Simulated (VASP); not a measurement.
# CrO2: structure and properties in VASP, part 3 of 12

What structure and properties does optB86b-vdW + U give CrO2, and how near are they to the measured ones? The start is a cell from a database of measured crystal structures.

VASP 6.6.1, plane waves and PAW; the level of theory is named at each step.

So far, gap on the k-mesh (eV): step 3 (magnetic start: antiferromagnetic within the cell) 0.326.

### Step 4. Magnetic start: antiferromagnetic, q = (0, 0, 1/2)

Level of this step: optB86b-vdW, DFT+U (Cr d 4 eV), spin-polarised from an antiferromagnetic start; plane waves and PAW (Cr_pv, O) (VASP).

System of this step: CrO2. The structure is tetragonal, space group P4_2/mnm (No. 136). Conventional cell: a = 4.421 Å, b = 4.421 Å, c = 2.917 Å, α = 90.00°, β = 90.00°, γ = 90.00°. Nearest to Cr lie 6 O at 1.88 to 1.92 Å. O has 3 Cr at 1.88 to 1.92 Å nearest. Farther neighbours and most contacts between anions are not listed.

Next, a pattern with opposite moments, which needs a doubled cell; q is given in the reciprocal vectors of the primitive cell.

INCAR

```
SYSTEM = CrO2
PREC = Accurate
ENCUT = 520
EDIFF = 1E-06
NELM = 100
ISMEAR = 0
SIGMA = 0.05
LREAL = .FALSE.
ALGO = Normal
GGA = MK
AGGAC = 0
LUSE_VDW = .TRUE.
PARAM1 = 0.1234
PARAM2 = 1
LASPH = .TRUE.
NBANDS = 66
ISPIN = 2
MAGMOM = 3 -3 3 -3 0 0 0 0 0 0 0 0
LDAU = .TRUE.
LDAUTYPE = 2
LDAUL = 2 -1
LDAUU = 4 0
LDAUJ = 0 0
LDAUPRINT = 1
LMAXMIX = 4
LORBIT = 11
LWAVE = .FALSE.
LCHARG = .FALSE.
KPAR = 8
ISIF = 2
```

POSCAR

```
CrO2
1.0
    4.4210000000      0.0000000000      0.0000000000
    0.0000000000      4.4210000000      0.0000000000
    0.0000000000      0.0000000000      5.8340000000
Cr O
4 8
Direct
    0.0000000000      0.0000000000      0.0000000000
    0.0000000000      0.0000000000      0.5000000000
    0.5000000000      0.5000000000      0.2500000000
    0.5000000000      0.5000000000      0.7500000000
    0.3010000000      0.3010000000      0.0000000000
    0.3010000000      0.3010000000      0.5000000000
    0.1990000000      0.8010000000      0.2500000000
    0.1990000000      0.8010000000      0.7500000000
    0.6990000000      0.6990000000      0.0000000000
    0.6990000000      0.6990000000      0.5000000000
    0.8010000000      0.1990000000      0.2500000000
    0.8010000000      0.1990000000      0.7500000000
```

KPOINTS

```
Automatic mesh
0
Gamma
5 5 4
0 0 0
```

PAW data sets: Cr_pv and O (PBE family, release 64).

Command:

```sh
$ mpirun -np 8 vasp_std
```

Output:

```text
[banner, memory and clock lines left out]
running    8 mpi-ranks, on    1 nodes
 distrk:  each k-point on    1 cores,    8 groups
 distr:  one band on    1 cores,    1 groups

 POSCAR found type information on POSCAR CrO
 POSCAR found :  2 types and      12 ions
 [... a notice as in an earlier step ...]

 [... a notice as in an earlier step ...]

 [... a notice as in an earlier step ...]

 LDA part: xc-table for (Slater+PW92), standard interpolation
 POSCAR, INCAR and KPOINTS ok, starting setup
 FFT: planning ... GRIDC
 FFT: planning ... GRID_SOFT
 FFT: planning ... GRID
 WAVECAR not read
 entering main loop
       N       E                     dE             d eps       ncg     rms          rms(c)
DAV:   1     0.136604945583E+04    0.13660E+04   -0.50873E+04  4752   0.165E+03
DAV:   2     0.606469728282E+02   -0.13054E+04   -0.11890E+04  5040   0.513E+02
DAV:   3    -0.875992603258E+02   -0.14825E+03   -0.14255E+03  5170   0.185E+02
DAV:   4    -0.924570410923E+02   -0.48578E+01   -0.48135E+01  5214   0.321E+01
DAV:   5    -0.925732814120E+02   -0.11624E+00   -0.11611E+00  6640   0.459E+00    0.596E+01
DAV:   6    -0.729915030154E+02    0.19582E+02   -0.15819E+02  5688   0.931E+01    0.473E+01
DAV:   7    -0.659803831808E+02    0.70111E+01   -0.59240E+01  5124   0.831E+01    0.256E+01
DAV:   8    -0.643023369499E+02    0.16780E+01   -0.84798E+00  5070   0.187E+01    0.119E+01
DAV:   9    -0.636651133246E+02    0.63722E+00   -0.21286E+00  6666   0.160E+01    0.576E+00
DAV:  10    -0.637718830465E+02   -0.10677E+00   -0.70509E-01  5568   0.685E+00    0.288E+00
DAV:  11    -0.638029426496E+02   -0.31060E-01   -0.70988E-02  5684   0.170E+00    0.175E+00
DAV:  12    -0.638123606141E+02   -0.94180E-02   -0.10991E-02  5810   0.711E-01    0.751E-01
DAV:  13    -0.638156316916E+02   -0.32711E-02   -0.21575E-03  5746   0.345E-01    0.339E-01
DAV:  14    -0.638160927255E+02   -0.46103E-03   -0.77838E-04  5416   0.153E-01    0.210E-01
DAV:  15    -0.638166142737E+02   -0.52155E-03   -0.35830E-04  6086   0.152E-01    0.102E-01
DAV:  16    -0.638168011827E+02   -0.18691E-03   -0.25872E-04  5520   0.139E-01    0.485E-02
DAV:  17    -0.638168156174E+02   -0.14435E-04   -0.94913E-05  5588   0.662E-02    0.328E-02
DAV:  18    -0.638168164238E+02   -0.80648E-06   -0.16155E-05  5516   0.203E-02    0.230E-02
DAV:  19    -0.638168163331E+02    0.90748E-07   -0.48915E-06  4776   0.168E-02
   1 F= -.63816816E+02 E0= -.63816815E+02  d E =-.177935E-05  mag=     0.0000
```

Elapsed: 2.2 min, on 8 MPI ranks of Intel Xeon 6975P-C (Granite Rapids), shared host; peak memory 5.7 GiB; 14 min of CPU time.

From OUTCAR (step 4):

```text
  LATTYP: Found a simple tetragonal cell.
 ALAT       =     4.4210000000
 C/A-ratio  =     1.3196109477

 Found     18 irreducible k-points:

   k-points           NKPTS =     18   k-points in BZ     NKDIM =     18   number of bands    NBANDS=     66

   dimension x,y,z NGX =    36 NGY =   36 NGZ =   48
   dimension x,y,z NGXF=    72 NGYF=   72 NGZF=   96

   ENCUT  =  520.0 eV  38.22 Ry    6.18 a.u.   8.22  8.22 10.85*2*pi/ulx,y,z

   NELECT =      96.0000    total number of electrons

atom =   1  type =  1  l = 2

 onsite density matrix

spin component  1

  0.6156  0.0000  0.2626  0.0000  0.0000
  0.0000  0.6707  0.0000  0.2746 -0.0000
  0.2626  0.0000  0.7526 -0.0000 -0.0000
  0.0000  0.2746 -0.0000  0.6707 -0.0000
  0.0000 -0.0000 -0.0000 -0.0000  0.3147

spin component  2

  0.2676 -0.0000 -0.1233 -0.0000 -0.0000
 -0.0000  0.2037  0.0000 -0.1098  0.0000
 -0.1233  0.0000  0.1383  0.0000 -0.0000
 -0.0000 -0.1098  0.0000  0.2037  0.0000
 -0.0000  0.0000 -0.0000  0.0000  0.1392

 occupancies and eigenvectors

  o =  0.0637  v =  0.0000  0.0000  0.0000  0.0000  0.0000  0.5176 -0.0000  0.8556  0.0000  0.0000      0.0000  0.0000  0.0000  0.0000  0.0000  0.0000  0.0000  0.0000  0.0000  0.0000
  o =  0.0939  v =  0.0000  0.0000  0.0000  0.0000  0.0000  0.0000 -0.7071  0.0000 -0.7071 -0.0000      0.0000  0.0000  0.0000  0.0000  0.0000  0.0000  0.0000  0.0000  0.0000  0.0000
  o =  0.1392  v =  0.0000  0.0000  0.0000  0.0000  0.0000  0.0000  0.0000  0.0000  0.0000 -1.0000      0.0000  0.0000  0.0000  0.0000  0.0000  0.0000  0.0000  0.0000  0.0000  0.0000
  o =  0.3134  v =  0.0000  0.0000  0.0000  0.0000  0.0000  0.0000  0.7071  0.0000 -0.7071  0.0000      0.0000  0.0000  0.0000  0.0000  0.0000  0.0000  0.0000  0.0000  0.0000  0.0000
  o =  0.3147  v =  0.0000  0.0000 -0.0000 -0.0000 -1.0000  0.0000  0.0000  0.0000  0.0000  0.0000      0.0000  0.0000  0.0000  0.0000  0.0000  0.0000  0.0000  0.0000  0.0000  0.0000
  o =  0.3422  v =  0.0000  0.0000  0.0000  0.0000  0.0000 -0.8556  0.0000  0.5176  0.0000 -0.0000      0.0000  0.0000  0.0000  0.0000  0.0000  0.0000  0.0000  0.0000  0.0000  0.0000
  o =  0.3961  v =  0.0000  0.7071  0.0000 -0.7071  0.0000  0.0000  0.0000  0.0000  0.0000  0.0000      0.0000  0.0000  0.0000  0.0000  0.0000  0.0000  0.0000  0.0000  0.0000  0.0000
  o =  0.4126  v = -0.7913  0.0000  0.6114  0.0000 -0.0000  0.0000  0.0000  0.0000  0.0000  0.0000      0.0000  0.0000  0.0000  0.0000  0.0000  0.0000  0.0000  0.0000  0.0000  0.0000
  o =  0.9453  v =  0.0000  0.7071 -0.0000  0.7071  0.0000  0.0000  0.0000  0.0000  0.0000  0.0000      0.0000  0.0000  0.0000  0.0000  0.0000  0.0000  0.0000  0.0000  0.0000  0.0000
  o =  0.9555  v = -0.6114 -0.0000 -0.7913 -0.0000  0.0000  0.0000  0.0000  0.0000  0.0000  0.0000      0.0000  0.0000  0.0000  0.0000  0.0000  0.0000  0.0000  0.0000  0.0000  0.0000

atom =   2  type =  1  l = 2

 onsite density matrix

spin component  1

  0.2676  0.0000 -0.1233 -0.0000 -0.0000
  0.0000  0.2037  0.0000 -0.1098  0.0000
 -0.1233  0.0000  0.1383  0.0000  0.0000
 -0.0000 -0.1098  0.0000  0.2037  0.0000
 -0.0000  0.0000  0.0000  0.0000  0.1392

spin component  2

  0.6156  0.0000  0.2626  0.0000 -0.0000
  0.0000  0.6707  0.0000  0.2746 -0.0000
  0.2626  0.0000  0.7526 -0.0000  0.0000
  0.0000  0.2746 -0.0000  0.6707 -0.0000
 -0.0000 -0.0000  0.0000 -0.0000  0.3147

 occupancies and eigenvectors

  o =  0.0637  v =  0.5176 -0.0000  0.8556  0.0000 -0.0000  0.0000  0.0000  0.0000  0.0000  0.0000      0.0000  0.0000  0.0000  0.0000  0.0000  0.0000  0.0000  0.0000  0.0000  0.0000
  o =  0.0939  v = -0.0000 -0.7071  0.0000 -0.7071 -0.0000  0.0000  0.0000  0.0000  0.0000  0.0000      0.0000  0.0000  0.0000  0.0000  0.0000  0.0000  0.0000  0.0000  0.0000  0.0000
  o =  0.1392  v = -0.0000  0.0000 -0.0000  0.0000 -1.0000  0.0000  0.0000  0.0000  0.0000  0.0000      0.0000  0.0000  0.0000  0.0000  0.0000  0.0000  0.0000  0.0000  0.0000  0.0000
  o =  0.3134  v =  0.0000 -0.7071 -0.0000  0.7071  0.0000  0.0000  0.0000  0.0000  0.0000  0.0000      0.0000  0.0000  0.0000  0.0000  0.0000  0.0000  0.0000  0.0000  0.0000  0.0000
  o =  0.3147  v =  0.0000  0.0000  0.0000  0.0000  0.0000  0.0000  0.0000 -0.0000 -0.0000  1.0000      0.0000  0.0000  0.0000  0.0000  0.0000  0.0000  0.0000  0.0000  0.0000  0.0000
  o =  0.3422  v =  0.8556  0.0000 -0.5176 -0.0000 -0.0000  0.0000  0.0000  0.0000  0.0000  0.0000      0.0000  0.0000  0.0000  0.0000  0.0000  0.0000  0.0000  0.0000  0.0000  0.0000
  o =  0.3961  v =  0.0000  0.0000  0.0000  0.0000  0.0000  0.0000  0.7071  0.0000 -0.7071 -0.0000      0.0000  0.0000  0.0000  0.0000  0.0000  0.0000  0.0000  0.0000  0.0000  0.0000
  o =  0.4126  v =  0.0000  0.0000  0.0000  0.0000  0.0000 -0.7913  0.0000  0.6114  0.0000  0.0000      0.0000  0.0000  0.0000  0.0000  0.0000  0.0000  0.0000  0.0000  0.0000  0.0000
  o =  0.9453  v =  0.0000  0.0000  0.0000  0.0000  0.0000  0.0000 -0.7071  0.0000 -0.7071  0.0000      0.0000  0.0000  0.0000  0.0000  0.0000  0.0000  0.0000  0.0000  0.0000  0.0000
  o =  0.9555  v =  0.0000  0.0000  0.0000  0.0000  0.0000 -0.6114 -0.0000 -0.7913 -0.0000 -0.0000      0.0000  0.0000  0.0000  0.0000  0.0000  0.0000  0.0000  0.0000  0.0000  0.0000

atom =   3  type =  1  l = 2

 onsite density matrix

spin component  1

  0.6156 -0.0000 -0.2626 -0.0000  0.0000
[...]
o =  0.3961  v =  0.0000  0.0000  0.0000  0.0000  0.0000  0.0000 -0.7071  0.0000 -0.7071 -0.0000      0.0000  0.0000  0.0000  0.0000  0.0000  0.0000  0.0000  0.0000  0.0000  0.0000
  o =  0.4126  v =  0.0000  0.0000  0.0000  0.0000  0.0000 -0.7913  0.0000 -0.6114 -0.0000  0.0000      0.0000  0.0000  0.0000  0.0000  0.0000  0.0000  0.0000  0.0000  0.0000  0.0000
  o =  0.9453  v =  0.0000  0.0000  0.0000  0.0000  0.0000  0.0000  0.7071  0.0000 -0.7071  0.0000      0.0000  0.0000  0.0000  0.0000  0.0000  0.0000  0.0000  0.0000  0.0000  0.0000
  o =  0.9555  v =  0.0000  0.0000  0.0000  0.0000  0.0000 -0.6114  0.0000  0.7913  0.0000 -0.0000      0.0000  0.0000  0.0000  0.0000  0.0000  0.0000  0.0000  0.0000  0.0000  0.0000

 E-fermi :   5.0725

 spin component 1
 k-point     1 :       0.0000    0.0000    0.0000
  band No.  band energies     occupation
    ...
     44       4.2358      1.00000
     45       4.2358      1.00000
     46       4.4412      1.00000
     47       4.4412      1.00000
     48       4.9518      0.99968
     49       5.3013      0.00000
     50       6.3368      0.00000
     51       7.0674      0.00000
     52       7.5103      0.00000
     53       7.6937      0.00000
    ...

 k-point     2 :       0.2000    0.0000    0.0000
  band No.  band energies     occupation
    ...
     44       3.7608      1.00000
     45       4.1571      1.00000
     46       4.2683      1.00000
     47       4.5107      1.00000
     48       4.7839      1.00000
     49       5.5675      0.00000
     50       6.2333      0.00000
     51       7.4354      0.00000
     52       7.4811      0.00000
     53       7.7140      0.00000
    ...

 k-point     3 :       0.4000    0.0000    0.0000
  band No.  band energies     occupation
    ...
     44       3.5369      1.00000
     45       4.0155      1.00000
     46       4.1449      1.00000
     47       4.3042      1.00000
     48       4.3506      1.00000
     49       5.8381      0.00000
     50       6.0371      0.00000
     51       7.4981      0.00000
     52       7.5264      0.00000
     53       7.7245      0.00000
    ...

 k-point     4 :       0.2000    0.2000    0.0000
  band No.  band energies     occupation
    ...
     44       3.6268      1.00000
     45       3.8175      1.00000
     46       4.0377      1.00000
     47       4.5994      1.00000
     48       4.6397      1.00000
     49       5.7760      0.00000
     50       6.1804      0.00000
     51       7.4590      0.00000
     52       7.5404      0.00000
     53       7.6091      0.00000
    ...

Total vdW correction in eV:     17.1640280

  Total        3.0801845      3.0801845      6.7785766     -0.0000000      0.0000000      0.0000000
  in kB       43.2792639     43.2792639     95.2448800     -0.0000000      0.0000000      0.0000000
  external PRESSURE =      60.6011359 kB  Pullay stress =       0.0000000 kB

  energy-cutoff  :      520.00
  volume of cell :      114.03
      direct lattice vectors                 reciprocal lattice vectors
     4.421000000  0.000000000  0.000000000     0.226193169  0.000000000  0.000000000
     0.000000000  4.421000000  0.000000000     0.000000000  0.226193169  0.000000000
     0.000000000  0.000000000  5.834000000     0.000000000  0.000000000  0.171408982

 POSITION                                       TOTAL-FORCE (eV/Angst)
 -----------------------------------------------------------------------------------
      0.00000      0.00000      0.00000        -0.000000      0.000000      0.272351
      0.00000      0.00000      2.91700        -0.000000      0.000000      0.272351
      2.21050      2.21050      1.45850        -0.000000      0.000000     -0.272351
      2.21050      2.21050      4.37550        -0.000000      0.000000     -0.272351
      1.33072      1.33072      0.00000        -0.310762     -0.310762     -0.038366
      1.33072      1.33072      2.91700        -0.310762     -0.310762     -0.038366
      0.87978      3.54122      1.45850         0.310762     -0.310762      0.038366
      0.87978      3.54122      4.37550         0.310762     -0.310762      0.038366
      3.09028      3.09028      0.00000         0.310762      0.310762     -0.038366
      3.09028      3.09028      2.91700         0.310762      0.310762     -0.038366
      3.54122      0.87978      1.45850        -0.310762      0.310762      0.038366
      3.54122      0.87978      4.37550        -0.310762      0.310762      0.038366
 -----------------------------------------------------------------------------------
    total drift:                               -0.000000     -0.000000     -0.000000

  FREE ENERGIE OF THE ION-ELECTRON SYSTEM (eV)
  ---------------------------------------------------
  free  energy   TOTEN  =       -63.8168163331 eV

  energy  without entropy=      -63.8168145537  energy(sigma->0) =      -63.81681544

Total vdW correction in eV:     17.1640296

 total charge
# of ion       s       p       d       tot
------------------------------------------
    1        0.367   6.480   3.941  10.787
    2        0.367   6.480   3.941  10.787
    3        0.367   6.480   3.941  10.787
    4        0.367   6.480   3.941  10.787
    5        1.565   3.485   0.000   5.050
    6        1.565   3.485   0.000   5.050
    7        1.565   3.485   0.000   5.050
    8        1.565   3.485   0.000   5.050
    9        1.565   3.485   0.000   5.050
   10        1.565   3.485   0.000   5.050
   11        1.565   3.485   0.000   5.050
   12        1.565   3.485   0.000   5.050
--------------------------------------------------
tot         13.984  53.802  15.762  83.548

 magnetization (x)
# of ion       s       p       d       tot
------------------------------------------
    1        0.004   0.021   2.069   2.094
    2       -0.004  -0.021  -2.069  -2.094
    3        0.004   0.021   2.069   2.094
    4       -0.004  -0.021  -2.069  -2.094
    5       -0.002  -0.062   0.000  -0.064
    6        0.002   0.062   0.000   0.064
    7       -0.002  -0.062   0.000  -0.064
    8        0.002   0.062   0.000   0.064
    9       -0.002  -0.062   0.000  -0.064
   10        0.002   0.062   0.000   0.064
   11       -0.002  -0.062   0.000  -0.064
   12        0.002   0.062   0.000   0.064
--------------------------------------------------
tot          0.000   0.000   0.000   0.000

[... 2 parts as in an earlier step ...]

[... 6 further parts left out ...]
```

Numbers from this step:

- SCF cycles: 19
- electrons: 96
- bands: 66
- irreducible k-points: 18
- symmetry operations: 8
- free energy (TOTEN): -63.8168 eV
- Fermi energy: 5.072 eV
- pressure: 6.060 GPa
- valence top at k: 0, 0, 0
- conduction bottom at k: 0, 0, 0.5
- least direct gap at k: 0, 0, 0.5
- gap on the k-mesh: 0.2452 eV
- least direct gap on the k-mesh: 0.2806 eV

Spin moment in the PAW sphere by atom:

| atom | spin moment in the PAW sphere (μB) |
| --- | --- |
| Cr1 | 2.09 |
| Cr2 | -2.09 |
| Cr3 | 2.09 |
| Cr4 | -2.09 |
| O5 | -0.06 |
| O6 | 0.06 |
| O7 | -0.06 |
| O8 | 0.06 |
| O9 | -0.06 |
| O10 | 0.06 |
| O11 | -0.06 |
| O12 | 0.06 |

Force by atom:

```csv
atom,x (eV/Å),y (eV/Å),z (eV/Å),size
Cr1,0.000,0.000,0.272,0.272
Cr2,0.000,0.000,0.272,0.272
Cr3,0.000,0.000,-0.272,0.272
Cr4,0.000,0.000,-0.272,0.272
O5,-0.311,-0.311,-0.038,0.441
O6,-0.311,-0.311,-0.038,0.441
O7,0.311,-0.311,0.038,0.441
O8,0.311,-0.311,0.038,0.441
O9,0.311,0.311,-0.038,0.441
O10,0.311,0.311,-0.038,0.441
O11,-0.311,0.311,0.038,0.441
O12,-0.311,0.311,0.038,0.441
```

The energy lies +40.3 meV an atom from the first pattern. The run ends antiferromagnetic with a largest moment of 2.09 μB, and the mesh shows a gap of 0.25 eV.

(Part 3 of 12 ends here.)

[Lines on the potential files, build, host, timing and source positions are cut from VASP's logs without a mark.]

[Logs are printed without paths, hosts, clocks, repeated set-up lines and the standing remarks that a program may print on its own settings, such as how far it seeks lower states.]

[Hosts, paths, dates, database ids (printed as entryN), source tags and the programs' standing remarks are cut or masked in the printed files.]

[A measured line is paired with the nearest computed mode of its activity, which favours agreement.]

[In band tables of VASP the shares of atoms and orbitals are scaled to a sum of 1 inside the atoms' spheres.]
